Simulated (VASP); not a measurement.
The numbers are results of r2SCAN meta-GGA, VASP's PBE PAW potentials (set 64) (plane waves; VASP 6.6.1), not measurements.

VASP input:

KPOINTS:
```
Automatic
0
gamma
6 6 4
```

File POSCAR:
```
PtSe2
1.0
  1.8593836747  -3.2205472359   0.0000000000
  1.8593836747   3.2205472359   0.0000000000
  0.0000000000   0.0000000000   5.6592018599
Pt Se
1 2
Cart
  1.8593836747  -3.2205472359   0.0000000000
  1.8593836747   1.0735178923   1.2904864681
  1.8593836747  -1.0735178923   4.3687153918
```

INCAR:
```
# general
SYSTEM =PtSe2
PREC   =Accurate
ENCUT  =400   # plane-wave cut-off (eV)
LREAL  =.FALSE.   # projection in real space or not
LASPH  =.TRUE.   # aspherical one-centre terms

# electronic loop
EDIFF  =1E-6
NELM   =100   # most electronic steps
ALGO   =Normal   # blocked Davidson
LMAXMIX=6   # l cut-off of mixed one-centre charges
LMIXTAU=.TRUE.

# smearing
ISMEAR =0
SIGMA  =0.05   # width (eV)

# functional
METAGGA=R2SCAN

# ions
IBRION =2   # conjugate gradients
NSW    =60   # most ionic steps
ISIF   =3   # ions, shape and volume
EDIFFG =-0.02

# output
LWAVE  =.FALSE.
LCHARG =.FALSE.
```

POTCAR, in this order: Pt Se (PBE.64 set). Program: vasp_std.

Output of the run:

### OSZICAR
```
       N       E                     dE             d eps       ncg     rms          rms(c)
DAV:   1     0.303346315816E+02    0.30335E+02   -0.89211E+03   760   0.105E+03
DAV:   2    -0.833637738998E+02   -0.11370E+03   -0.11156E+03   902   0.218E+02
DAV:   3    -0.875847726137E+02   -0.42210E+01   -0.42085E+01   881   0.456E+01
DAV:   4    -0.876156347013E+02   -0.30862E-01   -0.30857E-01   916   0.420E+00
DAV:   5    -0.876160839980E+02   -0.44930E-03   -0.44929E-03   918   0.470E-01    0.135E+01
DAV:   6    -0.830524738096E+02    0.45636E+01   -0.83419E+00   769   0.299E+01    0.877E+00
DAV:   7    -0.812976449293E+02    0.17548E+01   -0.13182E+00   741   0.129E+01    0.445E+00
DAV:   8    -0.814234216690E+02   -0.12578E+00   -0.36734E-01   783   0.438E+00    0.111E+00
DAV:   9    -0.814658759604E+02   -0.42454E-01   -0.75085E-02   769   0.298E+00    0.230E-01
DAV:  10    -0.814864612544E+02   -0.20585E-01   -0.26306E-02   748   0.145E+00    0.158E-01
DAV:  11    -0.814842652136E+02    0.21960E-02   -0.58073E-03   720   0.889E-01    0.131E-01
DAV:  12    -0.814860124332E+02   -0.17472E-02   -0.56949E-03   727   0.875E-01    0.858E-02
DAV:  13    -0.814886475973E+02   -0.26352E-02   -0.78710E-04   818   0.317E-01    0.265E-02
DAV:  14    -0.814887906621E+02   -0.14306E-03   -0.12723E-04   783   0.126E-01    0.885E-03
DAV:  15    -0.814888697998E+02   -0.79138E-04   -0.50644E-05   769   0.733E-02    0.348E-03
DAV:  16    -0.814888692085E+02    0.59129E-06   -0.32859E-06   817   0.174E-02
   1 F= -.81488869E+02 E0= -.81488869E+02  d E =-.814889E+02
       N       E                     dE             d eps       ncg     rms          rms(c)
DAV:   1    -0.816026162030E+02   -0.11375E+00   -0.27835E+00   762   0.154E+01    0.244E+00
DAV:   2    -0.815015794856E+02    0.10104E+00   -0.53630E-01   762   0.819E+00    0.146E+00
DAV:   3    -0.814834742618E+02    0.18105E-01   -0.41375E-02   755   0.229E+00    0.697E-01
DAV:   4    -0.814774660150E+02    0.60082E-02   -0.29159E-02   734   0.105E+00    0.245E-01
DAV:   5    -0.814772234396E+02    0.24258E-03   -0.96046E-03   727   0.853E-01    0.179E-01
DAV:   6    -0.814792221383E+02   -0.19987E-02   -0.50838E-03   755   0.596E-01    0.664E-02
DAV:   7    -0.814802437536E+02   -0.10216E-02   -0.98179E-04   741   0.279E-01    0.136E-02
DAV:   8    -0.814803793579E+02   -0.13560E-03   -0.59505E-05   783   0.833E-02    0.741E-03
DAV:   9    -0.814803902283E+02   -0.10870E-04   -0.20967E-05   818   0.341E-02    0.216E-03
DAV:  10    -0.814803930098E+02   -0.27816E-05   -0.21782E-06   623   0.155E-02    0.988E-04
DAV:  11    -0.814803933378E+02   -0.32794E-06   -0.23050E-07   381   0.544E-03
   2 F= -.81480393E+02 E0= -.81480393E+02  d E =0.847587E-02
       N       E                     dE             d eps       ncg     rms          rms(c)
DAV:   1    -0.815419763025E+02   -0.61583E-01   -0.11146E+00   748   0.979E+00    0.155E+00
DAV:   2    -0.815014703471E+02    0.40506E-01   -0.21169E-01   748   0.510E+00    0.816E-01
DAV:   3    -0.814945687714E+02    0.69016E-02   -0.15802E-02   769   0.142E+00    0.358E-01
DAV:   4    -0.814924379011E+02    0.21309E-02   -0.10742E-02   734   0.637E-01    0.149E-01
DAV:   5    -0.814930856072E+02   -0.64771E-03   -0.19387E-03   720   0.406E-01    0.105E-01
DAV:   6    -0.814928842895E+02    0.20132E-03   -0.10446E-03   748   0.268E-01    0.393E-02
DAV:   7    -0.814933987071E+02   -0.51442E-03   -0.37210E-04   734   0.174E-01    0.767E-03
DAV:   8    -0.814934233674E+02   -0.24660E-04   -0.19914E-05   790   0.464E-02    0.472E-03
DAV:   9    -0.814934285014E+02   -0.51339E-05   -0.63576E-06   776   0.198E-02    0.151E-03
DAV:  10    -0.814934277840E+02    0.71737E-06   -0.87146E-07   486   0.108E-02
   3 F= -.81493428E+02 E0= -.81493428E+02  d E =-.455858E-02
       N       E                     dE             d eps       ncg     rms          rms(c)
DAV:   1    -0.814944058906E+02   -0.97739E-03   -0.34788E-02   741   0.138E+00    0.110E-01
DAV:   2    -0.814939049619E+02    0.50093E-03   -0.10842E-03   769   0.228E-01    0.585E-02
DAV:   3    -0.814938828045E+02    0.22157E-04   -0.40767E-04   839   0.162E-01    0.305E-02
DAV:   4    -0.814938897473E+02   -0.69428E-05   -0.49290E-05   818   0.599E-02    0.161E-02
DAV:   5    -0.814938892707E+02    0.47664E-06   -0.54180E-06   790   0.201E-02
   4 F= -.81493889E+02 E0= -.81493889E+02  d E =-.461487E-03
       N       E                     dE             d eps       ncg     rms          rms(c)
DAV:   1    -0.814945148588E+02   -0.62511E-03   -0.31799E-02   741   0.132E+00    0.105E-01
DAV:   2    -0.814940483046E+02    0.46655E-03   -0.10096E-03   769   0.220E-01    0.559E-02
DAV:   3    -0.814940334030E+02    0.14902E-04   -0.37152E-04   832   0.156E-01    0.296E-02
DAV:   4    -0.814940372298E+02   -0.38268E-05   -0.45637E-05   825   0.576E-02    0.156E-02
DAV:   5    -0.814940374220E+02   -0.19224E-06   -0.50443E-06   811   0.193E-02
   5 F= -.81494037E+02 E0= -.81494037E+02  d E =-.609638E-03
```

File OUTCAR:
```
------------------------ aborting loop because EDIFF is reached ----------------------------------------
  FORCE on cell =-STRESS in cart. coord.  units (eV):
  Direction    XX          YY          ZZ          XY          YZ          ZX
  --------------------------------------------------------------------------------------
  Total        0.0032414      0.0032414      0.0200910      0.0000000      0.0000000      0.0000000
  in kB        0.0758608      0.0758608      0.4702044      0.0000000      0.0000000      0.0000000
  external PRESSURE =       0.2073087 kB  Pullay stress =       0.0000000 kB
  volume of cell :       68.46
      direct lattice vectors                 reciprocal lattice vectors
     1.861600446 -3.224386797 -0.000000000     0.268586098 -0.155068244 -0.000000000
     1.861600446  3.224386797  0.000000000     0.268586098  0.155068244 -0.000000000
     0.000000000 -0.000000000  5.702456510     0.000000000 -0.000000000  0.175363021
 POSITION                                       TOTAL-FORCE (eV/Angst)
 -----------------------------------------------------------------------------------
      0.00000     -0.00000      5.70246         0.000000      0.000000      0.000000
      1.86160      1.07480      1.30842         0.000000      0.000000     -0.007348
      1.86160     -1.07480      4.39404        -0.000000     -0.000000      0.007348
 -----------------------------------------------------------------------------------
    total drift:                               -0.000000      0.000000      0.000000
  FREE ENERGIE OF THE ION-ELECTRON SYSTEM (eV)
  ---------------------------------------------------
  free  energy   TOTEN  =       -81.4940374220 eV

  energy  without entropy=      -81.4940374220  energy(sigma->0) =      -81.49403742

 reached required accuracy - stopping structural energy minimisation
```
(Selected blocks of OUTCAR.)

### CONTCAR
```
PtSe2
   1.00000000000000
     1.8616004459548514   -3.2243867971879063   -0.0000000000000000
     1.8616004459548514    3.2243867971879063    0.0000000000000000
     0.0000000000000000   -0.0000000000000000    5.7024565102372957
  Pt              Se
     1     2
Direct
     0.0000000000000000    0.0000000000000000    1.0000000000000000
     0.3333330000000032    0.6666669999999968    0.2294478515436506
     0.6666669999999968    0.3333330000000032    0.7705521484563493
```

OUTCAR:
```
 val. band max:        4.6001204468   @ k =   0.0000   0.0000   0.0000

 cond. band min:       5.3060932928   @ k =   0.3333   0.3333   0.0000


 Fermi energy:         4.8715247195

 k-point     1 :       0.0000    0.0000    0.0000
  band No.  band energies     occupation
      1     -10.8264      2.00000
      2      -8.6138      2.00000
      3      -1.9248      2.00000
      4      -1.4457      2.00000
      5      -1.4457      2.00000
      6       0.8681      2.00000
      7       0.8682      2.00000
      8       2.2872      2.00000
      9       3.8801      2.00000
     10       3.8801      2.00000
     11       4.6001      2.00000
     12       6.8255      0.00000
     13       6.8256      0.00000
     14       9.3515      0.00000
     15       9.6417      0.00000

 k-point     2 :       0.1667    0.0000    0.0000
  band No.  band energies     occupation
      1     -10.5216      2.00000
      2      -8.6751      2.00000
      3      -1.6003      2.00000
      4      -1.3364      2.00000
      5      -1.2644      2.00000
      6       0.3935      2.00000
      7       0.6891      2.00000
      8       1.7733      2.00000
      9       3.2852      2.00000
     10       3.7141      2.00000
     11       4.3957      2.00000
     12       5.9960      0.00000
     13       6.6767      0.00000
     14      10.5601      0.00000
     15      10.8558      0.00000

 k-point     3 :       0.3333    0.0000    0.0000
  band No.  band energies     occupation
      1      -9.7724      2.00000
      2      -8.8268      2.00000
      3      -1.6451      2.00000
      4      -0.9770      2.00000
      5      -0.6847      2.00000
      6      -0.4477      2.00000
      7       0.7281      2.00000
      8       1.3902      2.00000
      9       2.3991      2.00000
     10       2.8305      2.00000
     11       3.0463      2.00000
     12       6.0629      0.00000
     13       6.8493      0.00000
     14       9.6667      0.00000
     15      11.6058      0.00000
...
```

Unless said otherwise, spin-orbit coupling is left out, though it shifts the bands of the heavy elements here.

The compound is PtSe2 in the 1T layered structure. This run relaxes it without a dispersion correction, so the layers end too far apart. The band edges are those of this stretched cell, read on the k-mesh alone; real bulk PtSe2 is a semimetal. Symmetry was kept, so distortions that lower it aren't found. The start is the result of an earlier pass.
